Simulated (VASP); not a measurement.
OSZICAR of a VASP run on P:

File OSZICAR:
```
       N       E                     dE             d eps       ncg     rms           ort
SDA:   1    -0.188702514021E+01   -0.18870E+01    0.00000E+00     8   0.363E-08   0.000E+00
SDA:   2    -0.188702514047E+01   -0.26043E-09   -0.44827E-09     8   0.768E-09   0.165E-08
   1 F= -.18870251E+01 E0= -.18870251E+01  d E =-.459138E-24  mag=     3.0000
```

Question: Which electronic solver shows in the log?

Answer: It is steepest descent (the opening step of the all-band solvers). The INCAR had ALGO = All.

Question: How was spin treated?

Answer: Collinear spin (ISPIN = 2): the summary line carries one mag value, 3.00 μB in the cell.

Question: Can the final energy be trusted as converged?

Answer: Self-consistency was reached. It stopped with EDIFF = 1E-6, NELM = 200 (PBE GGA, plane waves, VASP's PBE PAW potentials (set 64)). Two steps sufficed because the run started from saved orbitals (WAVECAR).

The cell is a free atom in a box. The total moment is imposed (NUPDOWN = 3) and matches the ground state of P by Hund's rule, with three unpaired 3p electrons.
